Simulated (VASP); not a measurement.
Level of theory: PBE GGA, VASP's PBE PAW potentials (set 64) (plane waves; VASP).

Input for VASP

**POSCAR**
```
Sc3InN
1.0
  4.4644600000   0.0000000000   0.0000000000
  0.0000000000   4.4644600000   0.0000000000
  0.0000000000   0.0000000000   4.4644600000
Sc In N
3 1 1
Cart
  2.2322300000   2.2322300000   0.0000000000
  0.0000000000   2.2322300000   2.2322300000
  2.2322300000   0.0000000000   2.2322300000
  0.0000000000   0.0000000000   0.0000000000
  2.2322300000   2.2322300000   2.2322300000
```

### INCAR
```
LCHARG = F
GGA = PE
SYSTEM = Sc3InN
EDIFF = 1E-6   ! SCF stop (eV)
ALGO = Normal
ISIF = 2
KGAMMA = T
LASPH = T
KSPACING = 0.35
ISMEAR = 1   ! Methfessel-Paxton
NELM = 100   ! most electronic steps
LWAVE = F
LREAL = F
SIGMA = 0.1
LMAXMIX = 4   ! l cut-off of mixed one-centre charges
ENCUT = 520
PREC = Accurate
```

POTCAR, in this order: Sc_sv In_d N (PBE.64 set). Program: vasp_std.

The resulting files:

File OUTCAR:
```
 ion  position               nearest neighbor table
   1  0.500  0.500  0.000-   5 2.23   5 2.23   4 3.16   2 3.16   2 3.16   3 3.16   3 3.16   3 3.16
                             4 3.16   3 3.16   2 3.16   4 3.16   2 3.16   4 3.16
   2  0.000  0.500  0.500-   5 2.23   5 2.23   4 3.16   1 3.16   1 3.16   4 3.16   3 3.16   4 3.16
                             4 3.16   1 3.16   3 3.16   3 3.16   1 3.16   3 3.16
   3  0.500  0.000  0.500-   5 2.23   5 2.23   4 3.16   1 3.16   1 3.16   4 3.16   1 3.16   2 3.16
                             2 3.16   1 3.16   2 3.16   4 3.16   4 3.16   2 3.16
   4  0.000  0.000  0.000-   1 3.16   2 3.16   3 3.16   2 3.16   3 3.16   1 3.16   2 3.16   2 3.16
                             1 3.16   3 3.16   3 3.16   1 3.16
   5  0.500  0.500  0.500-   1 2.23   2 2.23   3 2.23   1 2.23   3 2.23   2 2.23
  LATTYP: Found a simple cubic cell.
 ALAT       =     4.4644600000
 Subroutine PRICEL returns:
 Original cell was already a primitive cell.
 Subroutine GETGRP returns: Found 48 space group operations
The static configuration has the point symmetry O_h .
The dynamic configuration has the point symmetry O_h .
 Subroutine INISYM returns: Found 48 space group operations
 Subroutine IBZKPT returns following result:
 Found     10 irreducible k-points:

 Following reciprocal coordinates:
            Coordinates               Weight
  0.000000  0.000000  0.000000      1.000000
  0.200000  0.000000  0.000000      6.000000
  0.400000  0.000000  0.000000      6.000000
  0.200000  0.200000  0.000000     12.000000
  0.400000  0.200000  0.000000     24.000000
  0.400000  0.400000  0.000000     12.000000
  0.200000  0.200000  0.200000      8.000000
  0.400000  0.200000  0.200000     24.000000
  0.400000  0.400000  0.200000     24.000000
  0.400000  0.400000  0.400000      8.000000
   k-points           NKPTS =     10   k-points in BZ     NKDIM =     10   number of bands    NBANDS=     30
   number of dos      NEDOS =    301   number of ions     NIONS =      5
   total plane-waves  NPLWV =  46656
   dimension x,y,z NGX =    36 NGY =   36 NGZ =   36
   dimension x,y,z NGXF=    72 NGYF=   72 NGZF=   72
   ions per type =               3   1   1
   PREC   = accura    normal or accurate (medium, high low for compatibility)
...
```

**OSZICAR**
```
       N       E                     dE             d eps       ncg     rms          rms(c)
DAV:   1     0.944628944619E+03    0.94463E+03   -0.23509E+04   608   0.203E+03
DAV:   2     0.726921457165E+02   -0.87194E+03   -0.86415E+03   800   0.780E+02
DAV:   3    -0.346479377202E+02   -0.10734E+03   -0.10604E+03  1006   0.332E+02
DAV:   4    -0.422286113870E+02   -0.75807E+01   -0.74734E+01   960   0.725E+01
DAV:   5    -0.424821542358E+02   -0.25354E+00   -0.24977E+00   964   0.150E+01    0.182E+01
DAV:   6    -0.356124213424E+02    0.68697E+01   -0.43828E+01   874   0.407E+01    0.729E+00
DAV:   7    -0.353411034108E+02    0.27132E+00   -0.26095E+00   880   0.121E+01    0.385E+00
DAV:   8    -0.352630083384E+02    0.78095E-01   -0.47343E-01   856   0.556E+00    0.872E-01
DAV:   9    -0.352531860034E+02    0.98223E-02   -0.74935E-02   992   0.188E+00    0.497E-01
DAV:  10    -0.352520737898E+02    0.11122E-02   -0.88456E-03   894   0.710E-01    0.151E-01
DAV:  11    -0.352522051121E+02   -0.13132E-03   -0.15768E-03   952   0.281E-01    0.771E-02
DAV:  12    -0.352521697890E+02    0.35323E-04   -0.26230E-04   930   0.108E-01    0.257E-02
DAV:  13    -0.352521690567E+02    0.73230E-06   -0.15126E-05   792   0.355E-02    0.764E-03
DAV:  14    -0.352521686800E+02    0.37673E-06   -0.38916E-06   718   0.135E-02
   1 F= -.35252169E+02 E0= -.35250551E+02  d E =-.485371E-02
```

File OUTCAR:
```
------------------------ aborting loop because EDIFF is reached ----------------------------------------
  FORCE on cell =-STRESS in cart. coord.  units (eV):
  Direction    XX          YY          ZZ          XY          YZ          ZX
  --------------------------------------------------------------------------------------
  Total        0.3939649      0.3939649      0.3939649      0.0000000     -0.0000000      0.0000000
  in kB        7.0935119      7.0935119      7.0935119      0.0000000     -0.0000000      0.0000000
  external PRESSURE =       7.0935119 kB  Pullay stress =       0.0000000 kB
  volume of cell :       88.98
      direct lattice vectors                 reciprocal lattice vectors
     4.464460000  0.000000000  0.000000000     0.223991255  0.000000000  0.000000000
     0.000000000  4.464460000  0.000000000     0.000000000  0.223991255  0.000000000
     0.000000000  0.000000000  4.464460000     0.000000000  0.000000000  0.223991255
  FREE ENERGIE OF THE ION-ELECTRON SYSTEM (eV)
  ---------------------------------------------------
  free  energy   TOTEN  =       -35.2521686800 eV

  energy  without entropy=      -35.2473149730  energy(sigma->0) =      -35.25055078
```
(Selected blocks of OUTCAR.)

The structure comes from a computed database's Sc3InN entry (Pm-3m); how it stands against other phases isn't given here. The cell was not relaxed at this level. The run is one of a series of settings (KGAMMA = .TRUE., KSPACING = 0.35, KPOINTS file removed against the base run), some of them coarse on purpose. The electron count is odd and the run is not spin-polarised, which forces a metal.
